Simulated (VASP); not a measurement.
# ZnSb (R-3m) in VASP: single point with r2SCAN

Aim: the single point of ZnSb with r2SCAN.

All numbers are computed with VASP 6.6.1; they aren't measurements. Logs are shortened: lines on timing, memory, paths and dates and some standing lists are left out, and cuts for length are marked.

## (1) The cell of the first run

Symmetry: R-3m, No. 166, trigonal system. The conventional cell has a = 3.969 Å, b = 3.969 Å, c = 9.748 Å, α = 90.00°, β = 90.00°, γ = 120.00°. Zn (site symmetry -3m) has 6 Sb at 2.81 Å within 3.7 Å. Within 3.7 Å of Sb (site symmetry -3m) lie 6 Zn at 2.81 Å.

## (2) Single point, r2SCAN

The input, POSCAR:

```
ZnSb
1.0
    1.9845733737      1.1457939715      3.2492544509
   -1.9845733737      1.1457939715      3.2492544509
    0.0000000000     -2.2915879431      3.2492544509
Zn Sb
1 1
Direct
    0.0000000000      0.0000000000      0.0000000000
    0.5000000000      0.5000000000      0.5000000000
```

The input, INCAR.step1:

```
PREC     = Accurate       # precision mode
ENCUT    = 520            # plane-wave cutoff, eV
ISMEAR   = 0              # smearing method
SIGMA    = 0.1            # smearing width, eV
LREAL    = F              # projectors in reciprocal space
LASPH    = T              # aspherical terms in the spheres
NELM     = 60             # most SCF steps
NBANDS   = 16             # bands
GGA      = PE             # functional
ALGO     = Normal         # electronic algorithm
EDIFF    = 1E-4           # SCF threshold, eV
LWAVE    = T              # write WAVECAR
LCHARG   = F              # write CHGCAR
```

The input, INCAR.step2:

```
PREC     = Accurate       # precision mode
ENCUT    = 520            # plane-wave cutoff, eV
EDIFF    = 1E-6           # SCF threshold, eV
ISMEAR   = 0              # smearing method
SIGMA    = 0.1            # smearing width, eV
LREAL    = F              # projectors in reciprocal space
LASPH    = T              # aspherical terms in the spheres
NELM     = 60             # most SCF steps
ALGO     = Normal         # electronic algorithm
ISIF     = 2              # what is computed and relaxed
LWAVE    = F              # write WAVECAR
LCHARG   = T              # write CHGCAR
METAGGA  = R2SCAN         # meta-GGA
LMIXTAU  = T            
LELF     = T              # ELF
LVHAR    = T            
NBANDS   = 16             # bands
ISTART   = 1
```

The input, KPOINTS:

```
Automatic mesh
0
Gamma
  18 18 18
```

Potentials or basis: VASP PAW PBE potentials, release 64 (Zn, Sb).

Run with:

```bash
$ cat potpaw_PBE.64/Zn/POTCAR potpaw_PBE.64/Sb/POTCAR > POTCAR
$ cp INCAR.step1 INCAR
$ mpirun -np 1 vasp_std > vasp.out
$ cp INCAR.step2 INCAR
$ mpirun -np 1 vasp_std > vasp.out
```

OUTCAR:

```text
PREC = Accurate
   ENCUT = 520
   EDIFF = 1E-6
   ISMEAR = 0
   LREAL = F
   LASPH = T
   NELM = 60
   ISIF = 2
   METAGGA = R2SCAN
   ISTART = 1

 ion  position               nearest neighbor table
   1  0.000  0.000  0.000-   2 2.81   2 2.81   2 2.81   2 2.81   2 2.81   2 2.81
   2  0.500  0.500  0.500-   1 2.81   1 2.81   1 2.81   1 2.81   1 2.81   1 2.81

  LATTYP: Found a trigonal (rhomboedric) cell.
 ALAT       =     3.9760570654
 COS(alpha) =     0.5017364723

  Lattice vectors:

 A1 = (   1.9845733737,   1.1457939715,   3.2492544509)
 A2 = (  -1.9845733737,   1.1457939715,   3.2492544509)
 A3 = (   0.0000000000,  -2.2915879431,   3.2492544509)

Analysis of symmetry for initial positions (statically):
=====================================================================
 Subroutine PRICEL returns:
 Original cell was already a primitive cell.

 Routine SETGRP: Setting up the symmetry group for a
 trigonal (rhombohedral) supercell.

 Subroutine GETGRP returns: Found 12 space group operations
 (whereof 12 operations were pure point group operations)
 out of a pool of 12 trial point group operations.

The static configuration has the point symmetry D_3d.

Analysis of symmetry for dynamics (positions and initial velocities):
=====================================================================
 Subroutine PRICEL returns:
 Original cell was already a primitive cell.

 Routine SETGRP: Setting up the symmetry group for a
 trigonal (rhombohedral) supercell.

 Subroutine GETGRP returns: Found 12 space group operations
 (whereof 12 operations were pure point group operations)
 out of a pool of 12 trial point group operations.

The dynamic configuration has the point symmetry D_3d.

 Subroutine INISYM returns: Found 12 space group operations
 (whereof 12 operations are pure point group operations),
 and found     1 'primitive' translations

----------------------------------------------------------------------------------------

                                     Primitive cell

  volume of cell :      44.3311

  direct lattice vectors                    reciprocal lattice vectors
     1.984573374  1.145793972  3.249254451     0.251943318  0.145459542  0.102587636
    -1.984573374  1.145793972  3.249254451    -0.251943318  0.145459542  0.102587636
     0.000000000 -2.291587943  3.249254451     0.000000000 -0.290919085  0.102587636

  length of vectors
     3.976057065  3.976057065  3.976057065     0.308477125  0.308477125  0.308477125

  position of ions in fractional coordinates (direct lattice)
     0.000000000  0.000000000  0.000000000
     0.500000000  0.500000000  0.500000000

  ion indices of the primitive-cell ions
   primitive index   ion index
                 1           1
                 2           2

----------------------------------------------------------------------------------------

 KPOINTS: Automatic mesh

Automatic generation of k-mesh.
 Grid dimensions read from file:
 generate k-points for:   18   18   18

 Generating k-lattice:

  Cartesian coordinates                     Fractional coordinates (reciprocal lattice)
     0.013996851  0.008081086  0.005699313     0.055555556  0.000000000  0.000000000
    -0.013996851  0.008081086  0.005699313     0.000000000  0.055555556  0.000000000
     0.000000000 -0.016162171  0.005699313    -0.000000000 -0.000000000  0.055555556

  Length of vectors
     0.017137618  0.017137618  0.017137618

  Shift w.r.t. Gamma in fractional coordinates (k-lattice)
     0.000000000  0.000000000  0.000000000

 Subroutine IBZKPT returns following result:
 ===========================================

 Found    580 irreducible k-points:

 Following reciprocal coordinates:
            Coordinates               Weight
  0.000000  0.000000  0.000000      1.000000
  0.055556 -0.000000  0.000000      6.000000
  0.111111 -0.000000  0.000000      6.000000
  0.166667  0.000000 -0.000000      6.000000
  0.222222 -0.000000  0.000000      6.000000
  0.277778  0.000000 -0.000000      6.000000
[... 16 lines left out ...]
 -0.277778  0.055556  0.000000     12.000000
 -0.222222  0.055556 -0.000000     12.000000
 [... further k-points ...]
   k-points           NKPTS =    580   k-points in BZ     NKDIM =    580   number of bands    NBANDS=     16
   number of dos      NEDOS =    301   number of ions     NIONS =      2
   total plane-waves  NPLWV =  27000
   dimension x,y,z NGX =    30 NGY =   30 NGZ =   30
   dimension x,y,z NGXF=    60 NGYF=   60 NGZF=   60
   ions per type =               1   1
   NGX,Y,Z   is equivalent  to a cutoff of  12.54, 12.54, 12.54 a.u.
   NGXF,Y,Z  is equivalent  to a cutoff of  25.09, 25.09, 25.09 a.u.
 SYSTEM =  unknown system
   PREC   = accura    normal or accurate (medium, high low for compatibility)
   ISTART =      1    job   : 0-new  1-cont  2-samecut
   ICHARG =      0    charge: 1-file 2-atom 10-const
   ISPIN  =      1    spin polarized calculation?
   LNONCOLLINEAR =      F non collinear calculations
   LSORBIT =      F    spin-orbit coupling
   LASPH  =      T    aspherical Exc in radial PAW
   ENCUT  =  520.0 eV  38.22 Ry    6.18 a.u.   7.39  7.39  7.39*2*pi/ulx,y,z
   NELM   =     60;   NELMIN=  2; NELMDL=  0     # of ELM steps
   EDIFF  = 0.1E-05   stopping-criterion for ELM
   LREAL  =      F    real-space projection
   EDIFFG = 0.1E-04   stopping-criterion for IOM
   NSW    =      0    number of steps for IOM
   IBRION =     -1    ionic relax: 0-MD 1-quasi-New 2-CG
   NFREE  =      0    steps in history (QN), initial steepest desc. (CG)
   ISIF   =      2    stress and relaxation
   ISYM   =      2    0-nonsym 1-usesym 2-fastsym
   POTIM  = 0.5000    time-step for ionic-motion
   TEBEG  =    0.0;   TEEND  =   0.0 temperature during run
   PSTRESS=    0.0 pullay stress
   NELECT =      17.0000    total number of electrons
   NUPDOWN=      -1.0000    fix difference up-down
   EMIN   =  10.00;   EMAX   =-10.00  energy-range for DOS
   EFERMI =   0.00;   METHOD = LEGACY
   ISMEAR =     0;   SIGMA  =   0.10  broadening in eV -4-tet -1-fermi 0-gaus
   EFERMI_NEDOS =   21; number of points for ismear=-14 and -15
   IALGO  =     38    algorithm
   IMIX   =      4    mixing-type and parameters
     AMIX     =   0.40;   BMIX     =  1.00
     AMIX_MAG =   1.60;   BMIX_MAG =  1.00
  volume/ion in A,a.u.               =      22.17       149.58
  Fermi-wavevector in a.u.,A,eV,Ry     =   1.189383  2.247607 19.247223  1.414631
  Thomas-Fermi vector in A             =   2.325491
   LORBIT       =      0    0 simple, 1 ext, 2 COOP (PROOUT), +10 PAW based schemes
   METAGGA = R2SCAN    functional components
   LHFCALC =     F    Hartree Fock is set to
   AEXX    =    0.0000 exact exchange contribution
   IVDW    =     0    specifies the selected vdW correction
   LEPSILON=     F    determine dielectric tensor
   LRPA    =     F    only Hartree local field effects (RPA)
 non-spin polarized calculation
 Gauss-broadening in eV      SIGMA  =   0.10
  energy-cutoff  :      520.00
  volume of cell :       44.33
 maximum number of plane-waves:      1243
 NGX is ok and might be reduce to    30
   NGX = 15   NGY = 15   NGZ = 15

 number of electron      16.9999993 magnetization

 Free energy of the ion-electron system (eV)
  ---------------------------------------------------
  ext. energy  EPLUGINS =         0.00000000
  ---------------------------------------------------
  free energy    TOTEN  =       -34.36816929 eV

  energy without entropy =      -34.36268250  energy(sigma->0) =      -34.36542590

 E-fermi :   5.5701     XC(G=0): -11.0380

 val. band max:        5.5647545876   @ k =   0.3333   0.3333   0.1667
 cond. band min:       5.5712270664   @ k =  -0.3889   0.1111   0.1111
 fundamental gap:      0.0064724789
 Fermi energy:         5.5701466088

 k-point     1 :       0.0000    0.0000    0.0000
  band No.  band energies     occupation
      1      -6.6356      2.00000
      2      -2.0217      2.00000
      3      -2.0217      2.00000
      4      -1.9866      2.00000
      5      -1.9858      2.00000
      6      -1.9858      2.00000
[... 8 lines left out ...]
     15      14.1555      0.00000
     16      14.1586      0.00000

 k-point     2 :       0.0556   -0.0000    0.0000
  band No.  band energies     occupation
      1      -6.5927      2.00000
      2      -2.0259      2.00000
      3      -2.0258      2.00000
      4      -1.9877      2.00000
      5      -1.9850      2.00000
      6      -1.9843      2.00000
[... 8 lines left out ...]
     15      13.8285      0.00000
     16      14.0663      0.00000

 k-point     3 :       0.1111   -0.0000    0.0000
  band No.  band energies     occupation
      1      -6.4646      2.00000
      2      -2.0391      2.00000
      3      -2.0388      2.00000
      4      -1.9929      2.00000
      5      -1.9795      2.00000
      6      -1.9789      2.00000
[... 8 lines left out ...]
     15      13.6679      0.00000
     16      13.8302      0.00000

 k-point     4 :       0.1667    0.0000   -0.0000
  band No.  band energies     occupation
      1      -6.2532      2.00000
      2      -2.0604      2.00000
      3      -2.0598      2.00000
      4      -2.0020      2.00000
      5      -1.9699      2.00000
      6      -1.9694      2.00000
[... 8 lines left out ...]
     15      14.0151      0.00000
     16      14.0534      0.00000
[... 324 lines left out ...]
 k-point    22 :      -0.3333    0.0556    0.0000
  band No.  band energies     occupation
      1      -5.0102      2.00000
      2      -2.1583      2.00000
      3      -2.1519      2.00000
      4      -2.0715      2.00000
      5      -1.9303      2.00000
      6      -1.9206      2.00000
[... 8 lines left out ...]
     15      15.9070      0.00000
     16      17.7396      0.00000

 k-point    23 :      -0.2778    0.0556    0.0000
  band No.  band energies     occupation
      1      -5.4351      2.00000
      2      -2.1361      2.00000
      3      -2.1200      2.00000
      4      -2.0399      2.00000
      5      -1.9429      2.00000
      6      -1.9325      2.00000
[... 8 lines left out ...]
     15      15.0784      0.00000
     16      16.7646      0.00000

 k-point    24 :      -0.2222    0.0556   -0.0000
  band No.  band energies     occupation
      1      -5.8147      2.00000
      2      -2.1098      2.00000
      3      -2.0891      2.00000
      4      -2.0193      2.00000
      5      -1.9560      2.00000
      6      -1.9464      2.00000
[... 8 lines left out ...]
     15      14.3878      0.00000
     16      15.8769      0.00000

 [... further k-points ...]
[... 5 lines left out ...]
  --------------------------------------------------------------------------------------
  -------------------------------------------------------------------------------------
  Total        0.0253867      0.0253867      0.0213839      0.0000000     -0.0000000      0.0000000
  in kB        0.9175042      0.9175042      0.7728392      0.0000000     -0.0000000      0.0000000
  external PRESSURE =       0.8692826 kB  Pullay stress =       0.0000000 kB

 VOLUME and BASIS-vectors are now :
 -----------------------------------------------------------------------------
  energy-cutoff  :      520.00
  volume of cell :       44.33
      direct lattice vectors                 reciprocal lattice vectors
     1.984573374  1.145793972  3.249254451     0.251943318  0.145459542  0.102587636
    -1.984573374  1.145793972  3.249254451    -0.251943318  0.145459542  0.102587636
     0.000000000 -2.291587943  3.249254451     0.000000000 -0.290919085  0.102587636

 POSITION                                       TOTAL-FORCE (eV/Angst)
 -----------------------------------------------------------------------------------
      0.00000      0.00000      0.00000         0.000000     -0.000000      0.000000
      0.00000     -0.00000      4.87388        -0.000000      0.000000     -0.000000
 -----------------------------------------------------------------------------------
    total drift:                                0.000000      0.000000     -0.000000

  FREE ENERGIE OF THE ION-ELECTRON SYSTEM (eV)
  ---------------------------------------------------
  free  energy   TOTEN  =       -34.3681692924 eV

  energy  without entropy=      -34.3626824985  energy(sigma->0) =      -34.36542590
```

It took 21 min on 1 thread of Oxide Virtual Turin-like, shared host; peak memory 0.5 GiB.

What came out:

| Quantity | Value |
| --- | --- |
| Free energy | -34.3682 eV |
| Pressure | 0.1 GPa |

Caveat: the PAW data sets were made with another functional, which shifts forces and pressure a little; spin-orbit coupling is left out, which moves the levels of the heavy elements.
